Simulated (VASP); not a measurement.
# La3In under strain, part 2 of 4

How does the pressure of La3In answer to a change of volume? The bands are shown for each cell. All runs use LDA. Left out of this account: 1 further run (fields: a reference on another mesh). The start is a cell from a database of measured crystal structures.

VASP 6.6.1; LDA; plane waves and PAW (La, In_d).

Still holding for the runs below: The k-mesh is coarse for a metal. Spin-orbit coupling is off here; with elements this heavy it splits and shifts levels by tenths of an eV or more.

So far, pressure (GPa): step 2 (bands, cell as listed) -4.29.

## 3. Bands, volume times 1.04

The cell is expanded evenly, with fractional positions held.

Contents of INCAR:

```
SYSTEM = La3In
PREC = Accurate
ENCUT = 400
EDIFF = 1E-06
NELM = 100
ISMEAR = -1
SIGMA = 0.05
LREAL = .FALSE.
ALGO = Normal
GGA = CA
NBANDS = 37
LASPH = .TRUE.
LORBIT = 11
LWAVE = .FALSE.
LCHARG = .FALSE.
KPAR = 4
```

Contents of POSCAR:

```
La3In
1.0
    5.1523208322      0.0000000000      0.0000000000
    0.0000000000      5.1523208322      0.0000000000
    0.0000000000      0.0000000000      5.1523208322
La In
3 1
Direct
    0.0000000000      0.5000000000      0.5000000000
    0.5000000000      0.0000000000      0.5000000000
    0.5000000000      0.5000000000      0.0000000000
    0.0000000000      0.0000000000      0.0000000000
```

Contents of KPOINTS:

```
Automatic mesh
0
Gamma
6 6 6
0 0 0
```

Contents of KPOINTS_OPT:

```
Line mode
16
Line-mode
Reciprocal
  0.00000000   0.00000000   0.00000000 GAMMA
  0.00000000   0.50000000   0.00000000 X

  0.00000000   0.50000000   0.00000000 X
  0.50000000   0.50000000   0.00000000 M

  0.50000000   0.50000000   0.00000000 M
  0.00000000   0.00000000   0.00000000 GAMMA

  0.00000000   0.00000000   0.00000000 GAMMA
  0.50000000   0.50000000   0.50000000 R

  0.50000000   0.50000000   0.50000000 R
  0.00000000   0.50000000   0.00000000 X

  0.50000000   0.50000000   0.00000000 M
  0.50000000   0.50000000   0.50000000 R
```

PAW data sets: La and In_d (LDA family, release 64).

Launch:

```bash
> mpirun -np 4 vasp_std
```

What it wrote:

```text
[... set-up lines as in an earlier step ...]
 entering main loop
       N       E                     dE             d eps       ncg     rms          rms(c)
DAV:   1     0.534278492617E+03    0.53428E+03   -0.13466E+04  1480   0.143E+03
DAV:   2     0.812809138357E+02   -0.45300E+03   -0.43320E+03  2048   0.333E+02
DAV:   3    -0.105510834427E+02   -0.91832E+02   -0.89958E+02  2016   0.189E+02
DAV:   4    -0.198486195560E+02   -0.92975E+01   -0.88300E+01  2720   0.544E+01
DAV:   5    -0.210155375313E+02   -0.11669E+01   -0.11435E+01  2928   0.188E+01    0.564E+00
DAV:   6    -0.209791924392E+02    0.36345E-01   -0.27158E+00  2616   0.942E+00    0.250E+00
DAV:   7    -0.209889470114E+02   -0.97546E-02   -0.49589E-01  2944   0.481E+00    0.964E-01
DAV:   8    -0.209892450120E+02   -0.29800E-03   -0.99490E-02  2936   0.159E+00    0.226E-01
DAV:   9    -0.209909522477E+02   -0.17072E-02   -0.20241E-02  2936   0.850E-01    0.144E-01
DAV:  10    -0.209913540150E+02   -0.40177E-03   -0.46622E-03  2952   0.367E-01    0.403E-02
DAV:  11    -0.209914439497E+02   -0.89935E-04   -0.10548E-03  2872   0.187E-01    0.113E-02
DAV:  12    -0.209914718237E+02   -0.27874E-04   -0.27941E-04  2952   0.729E-02    0.973E-03
DAV:  13    -0.209914779791E+02   -0.61553E-05   -0.66883E-05  2264   0.413E-02    0.535E-03
DAV:  14    -0.209914793008E+02   -0.13218E-05   -0.19207E-05  2592   0.254E-02    0.312E-03
DAV:  15    -0.209914797087E+02   -0.40787E-06   -0.44089E-06  1960   0.120E-02
   1 F= -.20991480E+02 E0= -.20963509E+02  d E =-.559416E-01
 Start KPOINTS_OPT (optional k-point list driver)
k-point batch [1-20\96]
       N       E                     dE             ncg
DAV:   1     0.516866602267E+04   -0.37234E+04     1488
DAV:   2    -0.408890141642E+04   -0.92576E+04     2080
DAV:   3    -0.587483256126E+04   -0.17859E+04     2040
DAV:   4    -0.606631882002E+04   -0.19149E+03     2782
DAV:   5    -0.608837303381E+04   -0.22054E+02     2872
DAV:   6    -0.609276148782E+04   -0.43885E+01     2952
DAV:   7    -0.609368754962E+04   -0.92606E+00     2888
DAV:   8    -0.609390805908E+04   -0.22051E+00     2952
DAV:   9    -0.609396303814E+04   -0.54979E-01     2888
DAV:  10    -0.609397643023E+04   -0.13392E-01     2944
DAV:  11    -0.609397965407E+04   -0.32238E-02     2864
DAV:  12    -0.609398036462E+04   -0.71055E-03     2424
DAV:  13    -0.609398052161E+04   -0.15699E-03     1992
DAV:  14    -0.609398055525E+04   -0.33640E-04     2000
DAV:  15    -0.609398056196E+04   -0.67154E-05     1968
DAV:  16    -0.609398056305E+04   -0.10895E-05     1664
DAV:  17    -0.609398056330E+04   -0.24429E-06     1520
[...]
k-point batch [81-96\96]
       N       E                     dE             ncg
DAV:   1     0.704855407821E+04   -0.13759E+05     1200
DAV:   2    -0.215941526921E+03   -0.72645E+04     1720
DAV:   3    -0.155826202423E+04   -0.13423E+04     1600
DAV:   4    -0.171495815055E+04   -0.15670E+03     2195
DAV:   5    -0.173569277806E+04   -0.20735E+02     2360
DAV:   6    -0.173902783999E+04   -0.33351E+01     2368
DAV:   7    -0.173967545026E+04   -0.64761E+00     2352
DAV:   8    -0.173981257454E+04   -0.13712E+00     2368
DAV:   9    -0.173984381647E+04   -0.31242E-01     2352
DAV:  10    -0.173985079744E+04   -0.69810E-02     2368
DAV:  11    -0.173985233381E+04   -0.15364E-02     2352
DAV:  12    -0.173985265543E+04   -0.32163E-03     2072
DAV:  13    -0.173985272172E+04   -0.66283E-04     1600
DAV:  14    -0.173985273496E+04   -0.13242E-04     1600
DAV:  15    -0.173985273760E+04   -0.26430E-05     1536
DAV:  16    -0.173985273788E+04   -0.28366E-06     1216
```

It took 77 s on 4 MPI ranks of Intel Xeon Platinum 8488C (Sapphire Rapids), shared host; peak memory 1 GiB; 5 min of CPU time.

OUTCAR, selected parts (step 3):

```text
  LATTYP: Found a simple cubic cell.
 ALAT       =     5.1523208322

The static configuration has the point symmetry O_h .

 Found     20 irreducible k-points:

   ENCUT  =  400.0 eV  29.40 Ry    5.42 a.u.   8.40  8.40  8.40*2*pi/ulx,y,z

   NELECT =      46.0000    total number of electrons

 E-fermi :   7.4715

 k-point     1 :       0.0000    0.0000    0.0000
  band No.  band energies     occupation
    ...
     20       6.6665      2.00000
     21       6.6665      2.00000
     22       6.7170      2.00000
     23       6.7170      2.00000
     24       6.7170      2.00000
     25       8.2054      0.00000
     26       8.2054      0.00000
     27       8.2054      0.00000
     28       8.7486      0.00000
     29       9.0620      0.00000
    ...

 k-point     2 :       0.1667    0.0000    0.0000
  band No.  band energies     occupation
    ...
     20       6.3870      2.00000
     21       6.7763      2.00000
     22       6.7839      2.00000
     23       6.7839      2.00000
     24       6.9148      1.99997
     25       8.0797      0.00001
     26       8.1566      0.00000
     27       8.1566      0.00000
     28       8.6902      0.00000
     29       8.9888      0.00000
    ...

  Total       -4.5914683     -4.5914683     -4.5914683     -0.0000000     -0.0000000      0.0000000
  in kB      -53.7840469    -53.7840469    -53.7840469     -0.0000000     -0.0000000      0.0000000
  external PRESSURE =     -53.7840469 kB  Pullay stress =       0.0000000 kB

  energy-cutoff  :      400.00
  volume of cell :      136.78
      direct lattice vectors                 reciprocal lattice vectors
     5.152320832  0.000000000  0.000000000     0.194087292  0.000000000  0.000000000
     0.000000000  5.152320832  0.000000000     0.000000000  0.194087292  0.000000000
     0.000000000  0.000000000  5.152320832     0.000000000  0.000000000  0.194087292

 POSITION                                       TOTAL-FORCE (eV/Angst)
 -----------------------------------------------------------------------------------
      0.00000      2.57616      2.57616         0.000000      0.000000      0.000000
      2.57616      0.00000      2.57616         0.000000      0.000000      0.000000
      2.57616      2.57616      0.00000         0.000000      0.000000      0.000000
      0.00000      0.00000      0.00000         0.000000      0.000000      0.000000
 -----------------------------------------------------------------------------------
    total drift:                                0.000000      0.000000      0.000000

  FREE ENERGIE OF THE ION-ELECTRON SYSTEM (eV)
  ---------------------------------------------------
  free  energy   TOTEN  =       -20.9914797087 eV

  energy  without entropy=      -20.9355380740  energy(sigma->0) =      -20.96350889

 total charge
# of ion       s       p       d       f       tot
--------------------------------------------------
    1        2.068   5.559   0.872   0.100   8.599
    2        2.068   5.559   0.872   0.100   8.599
    3        2.068   5.559   0.872   0.100   8.599
    4        0.908   0.698   9.815   0.000  11.421
--------------------------------------------------
tot          7.113  17.374  12.432   0.301  37.219

[... 4 parts as in an earlier step ...]

[... 6 further parts left out ...]
```

This step gave:

```yaml
free_energy_toten: -20.99 eV
energy_at_zero_smearing: -20.96 eV
fermi_energy: 7.471 eV
pressure: -5.378 GPa
```

Electronic bands along the path, in eV, zero at the Fermi level; # counts the bands kept:

```tsv
point	#3	#4	#5	#6	#7	#8	#9	#10
Γ	-0.81	-0.81	-0.75	-0.75	-0.75	0.73	0.73	0.73
0.53 of the way	-1.49	-0.64	-0.64	-0.62	-0.20	0.68	0.72	0.72
X	-1.15	-0.66	-0.66	-0.48	0.60	0.97	1.00	1.09
0.53 of the way	-1.08	-1.03	-0.70	-0.03	0.28	0.54	0.96	1.02
M	-1.35	-1.27	0.02	0.02	0.21	0.61	0.96	0.96
0.47 of the way	-1.17	-1.10	-0.92	-0.20	0.07	0.20	0.93	1.10
Γ	-0.81	-0.81	-0.75	-0.75	-0.75	0.73	0.73	0.73
0.47 of the way	-1.15	-0.72	-0.72	-0.06	-0.06	0.47	1.00	1.00
R	-1.08	-1.08	0.23	0.23	0.23	1.12	1.34	1.34
0.53 of the way	-1.42	-0.67	-0.23	0.17	0.26	0.45	0.61	0.88
X	-1.15	-0.66	-0.66	-0.48	0.60	0.97	1.00	1.09
jump to M	-1.35	-1.27	0.02	0.02	0.21	0.61	0.96	0.96
0.53 of the way	-1.15	-0.67	-0.46	0.01	0.01	0.92	1.03	1.03
R	-1.08	-1.08	0.23	0.23	0.23	1.12	1.34	1.34
```

Of the projections kept (La, In), the largest for each band there; the rest of the weight can lie on other orbitals:

```tsv
point	#3	#4	#5	#6	#7	#8	#9	#10
Γ	La 0.95	La 0.95	La 0.98	La 0.98	La 0.98	La 0.71	La 0.71	La 0.71
X	La 0.99	La 0.69	La 0.69	La 1.00	La 0.97	La 0.98	La 1.00	La 1.00
M	La 0.61	La 0.67	La 0.98	La 0.98	La 1.00	La 1.00	La 1.00	La 1.00
Γ	La 0.95	La 0.95	La 0.98	La 0.98	La 0.98	La 0.71	La 0.71	La 0.71
R	La 0.98	La 0.98	La 0.50	La 0.50	La 0.50	La 1.00	La 1.00	La 1.00
X	La 0.99	La 0.69	La 0.69	La 1.00	La 0.97	La 0.98	La 1.00	La 1.00
```

 The pressure is -5.38 GPa.

For the pressure, step 2 gave -4.29 GPa; this run, with cell volume +4.0 %, gives -5.38 GPa.

## 4. Bands, volume times 1.08

The cell is expanded evenly, with fractional positions held.

INCAR is that of step 3.

Contents of POSCAR:

```
La3In
1.0
    5.2175470075      0.0000000000      0.0000000000
    0.0000000000      5.2175470075      0.0000000000
    0.0000000000      0.0000000000      5.2175470075
La In
3 1
Direct
    0.0000000000      0.5000000000      0.5000000000
    0.5000000000      0.0000000000      0.5000000000
    0.5000000000      0.5000000000      0.0000000000
    0.0000000000      0.0000000000      0.0000000000
```

KPOINTS is that of step 3.

KPOINTS_OPT is that of step 3.

Launch:

```bash
> mpirun -np 4 vasp_std
```

What it wrote:

```text
[... set-up lines as in an earlier step ...]
 entering main loop
       N       E                     dE             d eps       ncg     rms          rms(c)
DAV:   1     0.538643971694E+03    0.53864E+03   -0.13424E+04  1480   0.141E+03
DAV:   2     0.870757171653E+02   -0.45157E+03   -0.43229E+03  2048   0.331E+02
DAV:   3    -0.789523175192E+01   -0.94971E+02   -0.92523E+02  1952   0.188E+02
DAV:   4    -0.193854459293E+02   -0.11490E+02   -0.10963E+02  2710   0.584E+01
DAV:   5    -0.207709769134E+02   -0.13855E+01   -0.13501E+01  2936   0.203E+01    0.544E+00
DAV:   6    -0.207800282798E+02   -0.90514E-02   -0.27954E+00  2624   0.940E+00    0.240E+00
DAV:   7    -0.207971324479E+02   -0.17104E-01   -0.53062E-01  2944   0.468E+00    0.908E-01
DAV:   8    -0.207988074636E+02   -0.16750E-02   -0.10081E-01  2928   0.169E+00    0.228E-01
DAV:   9    -0.208007087279E+02   -0.19013E-02   -0.22550E-02  2944   0.835E-01    0.128E-01
DAV:  10    -0.208011812150E+02   -0.47249E-03   -0.50742E-03  2936   0.384E-01    0.395E-02
DAV:  11    -0.208012912657E+02   -0.11005E-03   -0.12234E-03  2880   0.187E-01    0.116E-02
DAV:  12    -0.208013238441E+02   -0.32578E-04   -0.32493E-04  2920   0.783E-02    0.977E-03
DAV:  13    -0.208013313098E+02   -0.74657E-05   -0.80920E-05  2296   0.438E-02    0.559E-03
DAV:  14    -0.208013329677E+02   -0.16579E-05   -0.23420E-05  2616   0.281E-02    0.356E-03
DAV:  15    -0.208013334446E+02   -0.47685E-06   -0.53901E-06  2024   0.138E-02
   1 F= -.20801333E+02 E0= -.20771175E+02  d E =-.603175E-01
 Start KPOINTS_OPT (optional k-point list driver)
k-point batch [1-20\96]
       N       E                     dE             ncg
DAV:   1     0.482245090909E+04   -0.41229E+04     1504
DAV:   2    -0.435939429428E+04   -0.91818E+04     2064
DAV:   3    -0.621298858760E+04   -0.18536E+04     2016
DAV:   4    -0.641868892753E+04   -0.20570E+03     2771
DAV:   5    -0.644218351468E+04   -0.23495E+02     2888
DAV:   6    -0.644661260561E+04   -0.44291E+01     2944
DAV:   7    -0.644753818156E+04   -0.92558E+00     2896
DAV:   8    -0.644775604701E+04   -0.21787E+00     2944
DAV:   9    -0.644780888685E+04   -0.52840E-01     2888
DAV:  10    -0.644782179498E+04   -0.12908E-01     2944
DAV:  11    -0.644782485471E+04   -0.30597E-02     2888
DAV:  12    -0.644782552671E+04   -0.67200E-03     2384
DAV:  13    -0.644782567281E+04   -0.14610E-03     2016
DAV:  14    -0.644782570223E+04   -0.29418E-04     2000
DAV:  15    -0.644782570825E+04   -0.60190E-05     1976
DAV:  16    -0.644782570915E+04   -0.90300E-06     1648
[...]
k-point batch [81-96\96]
       N       E                     dE             ncg
DAV:   1     0.663620103196E+04   -0.14236E+05     1208
DAV:   2    -0.588826559161E+03   -0.72250E+04     1680
DAV:   3    -0.200897742650E+04   -0.14202E+04     1576
DAV:   4    -0.217948281047E+04   -0.17051E+03     2143
DAV:   5    -0.220194013515E+04   -0.22457E+02     2352
DAV:   6    -0.220583321298E+04   -0.38931E+01     2368
DAV:   7    -0.220653371088E+04   -0.70050E+00     2352
DAV:   8    -0.220668072220E+04   -0.14701E+00     2368
DAV:   9    -0.220671243611E+04   -0.31714E-01     2344
DAV:  10    -0.220671935932E+04   -0.69232E-02     2368
DAV:  11    -0.220672087258E+04   -0.15133E-02     2344
DAV:  12    -0.220672119139E+04   -0.31881E-03     2096
DAV:  13    -0.220672125687E+04   -0.65485E-04     1592
DAV:  14    -0.220672127017E+04   -0.13300E-04     1600
DAV:  15    -0.220672127281E+04   -0.26391E-05     1512
DAV:  16    -0.220672127312E+04   -0.31265E-06     1232
```

The job ended after 76 s (4 MPI ranks; peak memory 1 GiB).

Parts of OUTCAR (step 4):

```text
  LATTYP: Found a simple cubic cell.
 ALAT       =     5.2175470075

The static configuration has the point symmetry O_h .

 Found     20 irreducible k-points:

   ENCUT  =  400.0 eV  29.40 Ry    5.42 a.u.   8.51  8.51  8.51*2*pi/ulx,y,z

   NELECT =      46.0000    total number of electrons

 E-fermi :   7.1114

 k-point     1 :       0.0000    0.0000    0.0000
  band No.  band energies     occupation
    ...
     20       6.3485      2.00000
     21       6.3485      2.00000
     22       6.4112      2.00000
     23       6.4112      2.00000
     24       6.4112      2.00000
     25       7.8137      0.00000
     26       7.8137      0.00000
     27       7.8137      0.00000
     28       8.3379      0.00000
     29       8.6201      0.00000
    ...

 k-point     2 :       0.1667    0.0000    0.0000
  band No.  band energies     occupation
    ...
     20       6.0657      2.00000
     21       6.4683      1.99999
     22       6.4683      1.99999
     23       6.4690      1.99999
     24       6.5860      1.99995
     25       7.6889      0.00002
     26       7.7724      0.00000
     27       7.7724      0.00000
     28       8.2859      0.00000
     29       8.5525      0.00000
    ...

  Total       -5.5333233     -5.5333233     -5.5333233      0.0000000     -0.0000000      0.0000000
  in kB      -62.4162271    -62.4162271    -62.4162271      0.0000000     -0.0000000      0.0000000
  external PRESSURE =     -62.4162271 kB  Pullay stress =       0.0000000 kB

  energy-cutoff  :      400.00
  volume of cell :      142.04
      direct lattice vectors                 reciprocal lattice vectors
     5.217547008  0.000000000  0.000000000     0.191660947  0.000000000  0.000000000
     0.000000000  5.217547008  0.000000000     0.000000000  0.191660947  0.000000000
     0.000000000  0.000000000  5.217547008     0.000000000  0.000000000  0.191660947

 POSITION                                       TOTAL-FORCE (eV/Angst)
 -----------------------------------------------------------------------------------
      0.00000      2.60877      2.60877         0.000000      0.000000      0.000000
      2.60877      0.00000      2.60877         0.000000      0.000000      0.000000
      2.60877      2.60877      0.00000         0.000000      0.000000      0.000000
      0.00000      0.00000      0.00000         0.000000      0.000000      0.000000
 -----------------------------------------------------------------------------------
    total drift:                                0.000000      0.000000      0.000000

  FREE ENERGIE OF THE ION-ELECTRON SYSTEM (eV)
  ---------------------------------------------------
  free  energy   TOTEN  =       -20.8013334446 eV

  energy  without entropy=      -20.7410159898  energy(sigma->0) =      -20.77117472

 total charge
# of ion       s       p       d       f       tot
--------------------------------------------------
    1        2.067   5.563   0.845   0.097   8.571
    2        2.067   5.563   0.845   0.097   8.571
    3        2.067   5.563   0.845   0.097   8.571
    4        0.906   0.676   9.815   0.000  11.397
--------------------------------------------------
tot          7.106  17.364  12.349   0.290  37.109

[... 4 parts as in an earlier step ...]

[... 6 further parts left out ...]
```

Numbers from this step:

| Quantity | Value |
| --- | --- |
| free energy (TOTEN) | -20.80 eV |
| energy at zero smearing | -20.77 eV |
| Fermi energy | 7.111 eV |
| pressure | -6.242 GPa |

Electronic bands along the path, in eV, zero at the Fermi level; # counts the bands kept:

```tsv
point	#3	#4	#5	#6	#7	#8	#9	#10
Γ	-0.76	-0.76	-0.70	-0.70	-0.70	0.70	0.70	0.70
0.47 of the way	-1.31	-0.62	-0.62	-0.59	-0.31	0.61	0.67	0.67
X	-1.13	-0.63	-0.63	-0.43	0.58	0.95	0.96	1.04
0.47 of the way	-1.00	-0.91	-0.78	-0.10	0.35	0.58	0.92	0.95
M	-1.36	-1.19	0.04	0.04	0.15	0.56	0.91	0.91
0.47 of the way	-1.11	-1.08	-0.86	-0.18	0.08	0.20	0.88	1.05
Γ	-0.76	-0.76	-0.70	-0.70	-0.70	0.70	0.70	0.70
0.47 of the way	-1.09	-0.71	-0.71	-0.05	-0.05	0.44	0.95	0.95
R	-1.07	-1.07	0.18	0.18	0.18	1.07	1.28	1.28
0.47 of the way	-1.38	-0.51	-0.16	-0.01	0.04	0.63	0.68	0.89
X	-1.13	-0.63	-0.63	-0.43	0.58	0.95	0.96	1.04
jump to M	-1.36	-1.19	0.04	0.04	0.15	0.56	0.91	0.91
0.53 of the way	-1.16	-0.69	-0.45	0.01	0.01	0.89	1.00	1.00
R	-1.07	-1.07	0.18	0.18	0.18	1.07	1.28	1.28
```

Of the projections kept (La, In), the largest for each band there; the rest of the weight can lie on other orbitals:

```tsv
point	#3	#4	#5	#6	#7	#8	#9	#10
Γ	La 0.96	La 0.96	La 0.98	La 0.98	La 0.98	La 0.72	La 0.72	La 0.72
X	La 0.98	La 0.69	La 0.69	La 1.00	La 0.97	La 0.98	La 1.00	La 1.00
M	La 0.62	La 0.68	La 0.98	La 0.98	La 1.00	La 1.00	La 1.00	La 1.00
Γ	La 0.96	La 0.96	La 0.98	La 0.98	La 0.98	La 0.72	La 0.72	La 0.72
R	La 0.98	La 0.98	In 0.51	La 0.50	In 0.51	La 1.00	La 1.00	La 1.00
X	La 0.98	La 0.69	La 0.69	La 1.00	La 0.97	La 0.98	La 1.00	La 1.00
```

 The pressure is -6.24 GPa.

Between step 2 and this run (cell volume +8.0 %) the value for the pressure moves from -4.29 GPa to -6.24 GPa.

(Continued in part 3 of 4.)

[Lines on the potential files, build, host, timing and source positions are cut from VASP's logs without a mark.]

[Logs are printed without paths, hosts, clocks, repeated set-up lines and the standing remarks that a program may print on its own settings, such as how far it seeks lower states.]

[Hosts, paths, dates, database ids (printed as entryN), source tags and the programs' standing remarks are cut or masked in the printed files.]

[A measured line is paired with the nearest computed mode of its activity, which favours agreement.]

[In band tables of VASP the shares of atoms and orbitals are scaled to a sum of 1 inside the atoms' spheres.]
